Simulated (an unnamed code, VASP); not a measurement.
AlSi2Cl: VASP beside the unnamed code

```
CELL_PARAMETERS angstrom
3.80282 0.00000 0.00000
-1.90141 3.29334 0.00000
0.00000 0.00000 4.98986
ATOMIC_POSITIONS crystal
Al 0.66667 0.33333 0.50000
Si 0.00000 0.00000 0.74682
Si 0.00000 0.00000 0.25318
Cl 0.33333 0.66667 0.00000
```

Change from the starting cell: species swapped into the Ni2SbTe type (P-6m2, No. 187).

Alike in both runs: task relaxation of cell and atoms; functional PBE; k mesh 6 × 6 × 4; occupations gaussian, width 0.1 eV; no spin polarisation.

|  | VASP | unnamed code |
| --- | --- | --- |
| version | VASP 6.6.1 | unnamed code |
| potentials or method | VASP PAW PBE potentials, release 64 (Al, Si, Cl) | scalar-relativistic, plane waves, PAW |
| plane-wave cutoff (eV) | 600 | 420 |
| valence electrons in the cell | 18 | 18 |

|  | VASP | unnamed code | unnamed code less VASP |
| --- | --- | --- | --- |
| gap on the k mesh at the Fermi level, each at its own relaxed structure (eV) | none | none | - |
| relaxed volume (Å³/atom) | 19.97 | 19.93 | -0.040 |
| relaxed cell length with the largest relative difference (Å) | 4.285 | 4.278 | -0.0076 |
| energy change over the relaxation (meV/atom) | -285 | -285 | 0.0 |

A gap of «none» marks a metal or a gap that the smearing closes.

Caveats: the volume moved by over 15 % (VASP).

How long it took:

|  | VASP | unnamed code |
| --- | --- | --- |
| wall time | not given | 15 s |
| run on | 1 core | 1 thread |
| processor | Intel Xeon 6975P-C (Granite Rapids) | Arm Neoverse V2 |
| launch command | `mpirun -np 1 vasp_std > vasp.out` | `dft run input.yaml --threads 1 --pin off --max-ram 2048MiB --backend cpu --events-out ev --progress --plain --runs-dir out` |

Each run was timed once on a shared host, so it is rough. The unnamed code's time covers its whole relaxation, of 6 steps. The unnamed code was a development build.
